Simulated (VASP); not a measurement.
**HfC with r2SCAN + rVV10: from relaxation to properties**

Aim: relax HfC, then compute properties on the relaxed cell. The steps: full relaxation (r2SCAN + rVV10), second relaxation, single point with fields (r2SCAN + rVV10), bands along the symmetry lines (r2SCAN + rVV10), density of states (r2SCAN + rVV10), volume scan with r2SCAN + rVV10, fit for r2SCAN + rVV10 and bands along the symmetry lines (r2SCAN + rVV10), changed input. The start is a cell from a database of measured crystal structures.

Method: r2SCAN with rVV10; plane waves and PAW (Hf_pv, C), in VASP 6.6.1.

The database entry behind the starting cell differs from later determinations by our own check (about 0.2 % long), so it need not match the best structure at ambient conditions.

**1. Starting point**

Before any relaxation, the start is as follows. Symmetry: Fm-3m, No. 225, cubic system. Conventional cell: a = 4.650 Å, b = 4.650 Å, c = 4.650 Å, α = 90.00°, β = 90.00°, γ = 90.00°. Nearest to Hf lie 6 C at 2.33 Å. Nearest to C lie 6 Hf at 2.33 Å. Farther neighbours are not listed.

Structure file:

```xyz
2
Lattice="0.0000 2.3250 2.3250 2.3250 0.0000 2.3250 2.3250 2.3250 0.0000" Properties=species:S:1:pos:R:3 pbc="T T T"
Hf    2.3250    2.3250    2.3250
C     0.0000    0.0000    0.0000
```

**2. Full relaxation (r2SCAN + rVV10)**

The start need not lie at this functional's minimum. ISIF = 3 frees volume, shape and positions, and EDIFFG sets the threshold on forces and stress at which the search stops. r2SCAN adds the kinetic-energy density, costs more than a GGA and is run with LASPH. LUSE_VDW switches on a nonlocal correlation term for dispersion.

INCAR reads:

```
SYSTEM = HfC
PREC = Accurate
ENCUT = 520
EDIFF = 1E-06
NELM = 100
ISMEAR = 0
SIGMA = 0.05
LREAL = .FALSE.
ALGO = Normal
METAGGA = R2SCAN
LUSE_VDW = .TRUE.
IVDW_NL = 2
BPARAM = 11.95
CPARAM = 0.0093
LASPH = .TRUE.
NBANDS = 13
LORBIT = 11
LWAVE = .FALSE.
LCHARG = .FALSE.
KPAR = 2
IBRION = 2
NSW = 60
ISIF = 3
EDIFFG = -0.01
```

POSCAR reads:

```
HfC
1.0
    0.0000000000      2.3250000000      2.3250000000
    2.3250000000      0.0000000000      2.3250000000
    2.3250000000      2.3250000000      0.0000000000
Hf C
1 1
Direct
    0.5000000000      0.5000000000      0.5000000000
    0.0000000000      0.0000000000      0.0000000000
```

KPOINTS reads:

```
Automatic mesh
0
Gamma
10 10 10
0 0 0
```

Potentials, in the order of the species: Hf_pv and C (PBE family, release 64).

Launch:

```bash
mpirun -np 2 vasp_std
```

The log of the run:

```text
[banner, memory and clock lines left out]
running    2 mpi-ranks, on    1 nodes
 distrk:  each k-point on    1 cores,    2 groups
 distr:  one band on    1 cores,    1 groups

 POSCAR found type information on POSCAR HfC
 POSCAR found :  2 types and       2 ions
|                                                                             |
|               ----> ADVICE to this user running VASP <----                  |
|                                                                             |
|     You have switched on vdW-DFT.                                           |
|     This routine was written and supplied by Jiri Klimes. We recommend      |
|     that you carefully read and cite the following publications:            |
|       J. Klimes, D.R. Bowler, A. Michelides                                 |
|          J. Phys.: Cond Matt. 22 022201 (2010)                              |
|       J. Klimes, D.R. Bowler, A. Michelides                                 |
|          Phys. Rev. B. 83, 195131 (2011)                                    |
|     and references therein.                                                 |
|                                                                             |

|                                                                             |
|               ----> ADVICE to this user running VASP <----                  |
|                                                                             |
|     You enforced a specific xc type in the INCAR file but a different       |
|     [... a line on the potential file left out ...]
|     I HOPE YOU KNOW WHAT YOU ARE DOING!                                     |
|                                                                             |

 LDA part: xc-table for (None), standard interpolation
 POSCAR, INCAR and KPOINTS ok, starting setup
 FFT: planning ... GRIDC
 FFT: planning ... GRID_SOFT
 FFT: planning ... GRID
 WAVECAR not read
 entering main loop
       N       E                     dE             d eps       ncg     rms          rms(c)
Total rVV10 correction in eV:      0.1925531    15.3039170
Total rVV10 correction in eV:      0.1925531    15.3039170
DAV:   1    -0.143005049475E+02   -0.14301E+02   -0.81888E+03  1222   0.110E+03
DAV:   2    -0.612263388063E+02   -0.46926E+02   -0.44165E+02  1549   0.215E+02
DAV:   3    -0.629862681099E+02   -0.17599E+01   -0.17506E+01  1482   0.299E+01
DAV:   4    -0.629971104383E+02   -0.10842E-01   -0.10840E-01  1375   0.281E+00
DAV:   5    -0.629972058795E+02   -0.95441E-04   -0.95440E-04  1524   0.234E-01    0.623E+01
Total rVV10 correction in eV:      0.2016905    15.3039170
Total rVV10 correction in eV:      0.2016905    15.3039170
DAV:   6    -0.570003173399E+02    0.59969E+01   -0.92161E+00  1382   0.189E+01    0.412E+01
Total rVV10 correction in eV:      0.1971799    15.3039170
Total rVV10 correction in eV:      0.1971799    15.3039170
DAV:   7    -0.571299415383E+02   -0.12962E+00   -0.51877E-01  1392   0.592E+00    0.205E+01
Total rVV10 correction in eV:      0.1960831    15.3039170
Total rVV10 correction in eV:      0.1960831    15.3039170
DAV:   8    -0.571419486862E+02   -0.12007E-01   -0.26790E-02  1567   0.150E+00    0.375E+00
Total rVV10 correction in eV:      0.1970073    15.3039170
Total rVV10 correction in eV:      0.1970073    15.3039170
DAV:   9    -0.571406810359E+02    0.12677E-02   -0.38221E-03  1447   0.458E-01    0.153E+00
Total rVV10 correction in eV:      0.1974610    15.3039170
Total rVV10 correction in eV:      0.1974610    15.3039170
DAV:  10    -0.571407899352E+02   -0.10890E-03   -0.73606E-04  1407   0.234E-01    0.324E-01
Total rVV10 correction in eV:      0.1974954    15.3039170
Total rVV10 correction in eV:      0.1974954    15.3039170
DAV:  11    -0.571407899520E+02   -0.16804E-07   -0.21904E-05  1533   0.456E-02    0.295E-01
Total rVV10 correction in eV:      0.1974555    15.3039170
Total rVV10 correction in eV:      0.1974555    15.3039170
DAV:  12    -0.571407950484E+02   -0.50964E-05   -0.18098E-05  1422   0.348E-02    0.419E-03
Total rVV10 correction in eV:      0.1974562    15.3039170
Total rVV10 correction in eV:      0.1974562    15.3039170
DAV:  13    -0.571407956782E+02   -0.62979E-06   -0.83974E-07   836   0.852E-03
Total rVV10 correction in eV:      0.1974614    15.3039170
Total rVV10 correction in eV:      0.1974614    15.3039170
Total rVV10 correction in eV:      0.1974634    15.3039170
Total rVV10 correction in eV:      0.1974634    15.3039170
   1 F= -.57140796E+02 E0= -.57140773E+02  d E =-.571408E+02
 curvature:   0.00 expect dE= 0.000E+00 dE for cont linesearch  0.000E+00
 trial: gam= 0.00000 g(F)=  0.444E-64 g(S)=  0.220E-01 ort = 0.000E+00 (trialstep = 0.100E+01)
 search vector abs. value=  0.220E-01
 bond charge predicted
       N       E                     dE             d eps       ncg     rms          rms(c)
Total rVV10 correction in eV:      0.1968857    15.3039170
Total rVV10 correction in eV:      0.1968857    15.3039170
DAV:   1    -0.571863812517E+02   -0.45586E-01   -0.17070E+00  1242   0.114E+01    0.454E+00
Total rVV10 correction in eV:      0.1936846    15.3039171
Total rVV10 correction in eV:      0.1936846    15.3039171
DAV:   2    -0.571469165741E+02    0.39465E-01   -0.68067E-02  1352   0.250E+00    0.215E+00
Total rVV10 correction in eV:      0.1910327    15.3039171
Total rVV10 correction in eV:      0.1910327    15.3039171
DAV:   3    -0.571313066004E+02    0.15610E-01   -0.40807E-02  1342   0.175E+00    0.147E+00
Total rVV10 correction in eV:      0.1909210    15.3039171
Total rVV10 correction in eV:      0.1909210    15.3039171
DAV:   4    -0.571312318528E+02    0.74748E-04   -0.92573E-04  1565   0.289E-01    0.135E+00
Total rVV10 correction in eV:      0.1907648    15.3039171
Total rVV10 correction in eV:      0.1907648    15.3039171
DAV:   5    -0.571310509608E+02    0.18089E-03   -0.29570E-03  1477   0.309E-01    0.102E-01
Total rVV10 correction in eV:      0.1909305    15.3039171
Total rVV10 correction in eV:      0.1909305    15.3039171
DAV:   6    -0.571309150663E+02    0.13589E-03   -0.31867E-04  1520   0.119E-01    0.207E-01
Total rVV10 correction in eV:      0.1909639    15.3039171
Total rVV10 correction in eV:      0.1909639    15.3039171
DAV:   7    -0.571309030291E+02    0.12037E-04   -0.31305E-05  1527   0.331E-02    0.529E-02
Total rVV10 correction in eV:      0.1909949    15.3039171
Total rVV10 correction in eV:      0.1909949    15.3039171
DAV:   8    -0.571309009113E+02    0.21177E-05   -0.11298E-05  1412   0.234E-02    0.197E-02
Total rVV10 correction in eV:      0.1909941    15.3039171
Total rVV10 correction in eV:      0.1909941    15.3039171
DAV:   9    -0.571309006311E+02    0.28021E-06   -0.53611E-07   786   0.685E-03
Total rVV10 correction in eV:      0.1910009    15.3039171
Total rVV10 correction in eV:      0.1910009    15.3039171
Total rVV10 correction in eV:      0.1909977    15.3039171
Total rVV10 correction in eV:      0.1909977    15.3039171
   2 F= -.57130901E+02 E0= -.57130847E+02  d E =0.989505E-02
 trial-energy change:    0.009895  1 .order    0.010043   -0.022022    0.042107
 step:   0.3465(harm=  0.3434)  dis= 0.00000  next Energy=   -57.144617 (dE=-0.382E-02)
 bond charge predicted
       N       E                     dE             d eps       ncg     rms          rms(c)
Total rVV10 correction in eV:      0.1913713    15.3039171
Total rVV10 correction in eV:      0.1913713    15.3039171
DAV:   1    -0.571674532052E+02   -0.36552E-01   -0.72741E-01  1232   0.747E+00    0.301E+00
Total rVV10 correction in eV:      0.1934271    15.3039171
Total rVV10 correction in eV:      0.1934271    15.3039171
DAV:   2    -0.571512572973E+02    0.16196E-01   -0.29514E-02  1342   0.164E+00    0.142E+00
Total rVV10 correction in eV:      0.1952021    15.3039171
Total rVV10 correction in eV:      0.1952021    15.3039171
DAV:   3    -0.571447722160E+02    0.64851E-02   -0.17264E-02  1377   0.112E+00    0.962E-01
Total rVV10 correction in eV:      0.1952684    15.3039171
Total rVV10 correction in eV:      0.1952684    15.3039171
DAV:   4    -0.571447678555E+02    0.43605E-05   -0.35835E-04  1525   0.183E-01    0.893E-01
Total rVV10 correction in eV:      0.1953844    15.3039171
Total rVV10 correction in eV:      0.1953844    15.3039171
DAV:   5    -0.571446901036E+02    0.77752E-04   -0.12576E-03  1482   0.201E-01    0.776E-02
Total rVV10 correction in eV:      0.1953286    15.3039171
Total rVV10 correction in eV:      0.1953286    15.3039171
DAV:   6    -0.571446440078E+02    0.46096E-04   -0.71125E-05  1533   0.643E-02    0.684E-02
Total rVV10 correction in eV:      0.1952673    15.3039171
Total rVV10 correction in eV:      0.1952673    15.3039171
DAV:   7    -0.571446213785E+02    0.22629E-04   -0.45207E-05  1437   0.368E-02    0.314E-02
Total rVV10 correction in eV:      0.1952438    15.3039171
Total rVV10 correction in eV:      0.1952438    15.3039171
DAV:   8    -0.571446194581E+02    0.19204E-05   -0.41130E-06  1407   0.148E-02    0.203E-02
Total rVV10 correction in eV:      0.1952321    15.3039171
Total rVV10 correction in eV:      0.1952321    15.3039171
DAV:   9    -0.571446186554E+02    0.80265E-06   -0.83905E-07   761   0.632E-03
Total rVV10 correction in eV:      0.1952318    15.3039171
Total rVV10 correction in eV:      0.1952318    15.3039171
Total rVV10 correction in eV:      0.1952327    15.3039171
Total rVV10 correction in eV:      0.1952327    15.3039171
   3 F= -.57144619E+02 E0= -.57144592E+02  d E =-.382298E-02
 curvature:  -0.17 expect dE=-0.187E-05 dE for cont linesearch -0.187E-05
 trial: gam=-0.02173 g(F)=  0.594E-60 g(S)=  0.109E-04 ort = 0.489E-03 (trialstep = 0.869E+00)
 search vector abs. value=  0.547E-08
 reached required accuracy - stopping structural energy minimisation
```

The job ended after 2.1 min (2 MPI ranks of Intel Xeon Platinum 8488C (Sapphire Rapids), shared host; peak memory 0.44 GiB).

The logs omit lines about the potential files and the build; timing stands in the text.

OUTCAR, selected parts (step 2):

```text
ion  position               nearest neighbor table
   1  0.500  0.500  0.500-   2 2.33   2 2.33   2 2.33   2 2.33   2 2.33   2 2.33
   2  0.000  0.000  0.000-   1 2.33   1 2.33   1 2.33   1 2.33   1 2.33   1 2.33

  LATTYP: Found a face centered cubic cell.
 ALAT       =     4.6500000000

 Subroutine GETGRP returns: Found 48 space group operations
 (whereof 48 operations were pure point group operations)

The static configuration has the point symmetry O_h .

 Found     47 irreducible k-points:

   k-points           NKPTS =     47   k-points in BZ     NKDIM =     47   number of bands    NBANDS=     13

   dimension x,y,z NGX =    24 NGY =   24 NGZ =   24
   dimension x,y,z NGXF=    48 NGYF=   48 NGZF=   48

   ENCUT  =  520.0 eV  38.22 Ry    6.18 a.u.   6.11  6.11  6.11*2*pi/ulx,y,z

   NELECT =      14.0000    total number of electrons

 k-points in reciprocal lattice and weights: Automatic mesh
   0.00000000  0.00000000  0.00000000       0.001
   0.10000000  0.00000000  0.00000000       0.008
   0.20000000  0.00000000  0.00000000       0.008
   0.30000000  0.00000000  0.00000000       0.008
   0.40000000  0.00000000  0.00000000       0.008
   0.50000000  0.00000000  0.00000000       0.004
   0.10000000  0.10000000  0.00000000       0.006
   0.20000000  0.10000000  0.00000000       0.024
   0.30000000  0.10000000  0.00000000       0.024
[...]
-0.30000000  0.40000000  0.20000000       0.024
  -0.30000000  0.50000000  0.20000000       0.012

 average (electrostatic) potential at core
       1 -41.0594       2 -49.3277

 E-fermi :   6.0711

 k-point     1 :       0.0000    0.0000    0.0000
  band No.  band energies     occupation
      1     -24.6656      2.00000
      2     -24.6656      2.00000
      3     -24.6656      2.00000
      4      -7.1181      2.00000
      5       7.0122      0.00000
      6       7.0122      0.00000
      7       7.0122      0.00000
      8       7.6255      0.00000
      9       7.6255      0.00000
    ...

 k-point     2 :       0.1000    0.0000    0.0000
  band No.  band energies     occupation
    ...
      3     -24.6723      2.00000
      4      -6.8580      2.00000
      5       5.6301      2.00000
      6       5.9873      1.98216
      7       5.9873      1.98215
      8       8.0350      0.00000
      9       8.0351      0.00000
     10       8.3909      0.00000
     11      10.7483      0.00000
     12      10.7483      0.00000
    ...

 k-point     3 :       0.2000    0.0000    0.0000
  band No.  band energies     occupation
    ...
      3     -24.6898      2.00000
      4      -6.1312      2.00000
      5       3.7454      2.00000
      6       4.6692      2.00000
      7       4.6692      2.00000
      8       8.8151      0.00000
      9       8.8151      0.00000
     10       8.9856      0.00000
     11      12.8665      0.00000
     12      12.8665      0.00000
    ...

  Total       -0.0122575     -0.0122575     -0.0122575     -0.0000000      0.0000000      0.0000000
  in kB       -0.7921976     -0.7921976     -0.7921976     -0.0000000      0.0000000      0.0000000
  external PRESSURE =      -0.7921976 kB  Pullay stress =       0.0000000 kB

  energy-cutoff  :      520.00
  volume of cell :       24.79
      direct lattice vectors                 reciprocal lattice vectors
     0.000000000  2.314279222  2.314279222    -0.216049989  0.216049989  0.216049989
     2.314279222 -0.000000000  2.314279222     0.216049989 -0.216049989  0.216049989
     2.314279222  2.314279222 -0.000000000     0.216049989  0.216049989 -0.216049989

 POSITION                                       TOTAL-FORCE (eV/Angst)
 -----------------------------------------------------------------------------------
      2.31428      2.31428      2.31428        -0.000000     -0.000000      0.000000
      0.00000      0.00000      0.00000         0.000000      0.000000     -0.000000
 -----------------------------------------------------------------------------------
    total drift:                                0.000000     -0.000000      0.000000

  FREE ENERGIE OF THE ION-ELECTRON SYSTEM (eV)
  ---------------------------------------------------
  free  energy   TOTEN  =       -57.1446186554 eV

  energy  without entropy=      -57.1445650086  energy(sigma->0) =      -57.14459183

 reached required accuracy - stopping structural energy minimisation

 total charge
# of ion       s       p       d       tot
------------------------------------------
    1        0.320   6.652   1.654   8.626
    2        0.884   1.531   0.000   2.415
--------------------------------------------------
tot          1.204   8.183   1.654  11.041

[... 3 further parts left out ...]
```

Harder data sets than Hf_pv exist (the GW ones), and pressures, volumes and forces can shift noticeably with them. The PAW data sets were made with PBE, which is usual practice but a small mismatch for other functionals. The run keeps the 48 symmetry operations of its start, so it cannot find a distortion of lower symmetry.

Relaxation path:

| step | energy less that of the first step (eV) | largest force (eV/Å) | pressure (GPa) | volume (Å³) |
| --- | --- | --- | --- | --- |
| 1 | 0.0000 | 0.0000 | -3.52 | 25.14 |
| 2 | 0.0099 | 0.0000 | 7.00 | 24.15 |
| 3 | -0.0038 | 0.0000 | -0.08 | 24.79 |

```csv
"conventional cell, symmetrised",before,after,change
a (Å),4.650,4.629,-0.5 %
b (Å),4.650,4.629,-0.5 %
c (Å),4.650,4.629,-0.5 %
volume (Å³/atom),12.57,12.40,-1.4 %
```

The relaxed structure:

```
Hf C
1.0
     0.00000    2.31428    2.31428
     2.31428    0.00000    2.31428
     2.31428    2.31428    0.00000
Hf C
1 1
Direct
  0.50000 0.50000 0.50000
  0.00000 0.00000 0.00000
```

Numbers from this step:

* electrons: 14
* bands: 13
* irreducible k-points: 47
* symmetry operations: 48
* free energy (TOTEN): -57.1446 eV
* Fermi energy: 6.071 eV
* pressure: -0.07922 GPa
* metallic: yes
* SCF cycles over all ionic steps: 31

It ends with forces that vanish by symmetry and a pressure of -0.08 GPa. The volume lies -1.4 % from that of the database's start, which holds the thermal and zero-point expansion of its experiment.

[end of part 1 of 6]

[Lines on the potential files, build, host, timing and source positions are cut from VASP's logs without a mark.]

[Logs are printed without paths, hosts, clocks, repeated set-up lines and the standing remarks that a program may print on its own settings, such as how far it seeks lower states.]

[Hosts, paths, dates, database ids (printed as entryN), source tags and the programs' standing remarks are cut or masked in the printed files.]

[A measured line is paired with the nearest computed mode of its activity, which favours agreement.]

[In band tables of VASP the shares of atoms and orbitals are scaled to a sum of 1 inside the atoms' spheres.]
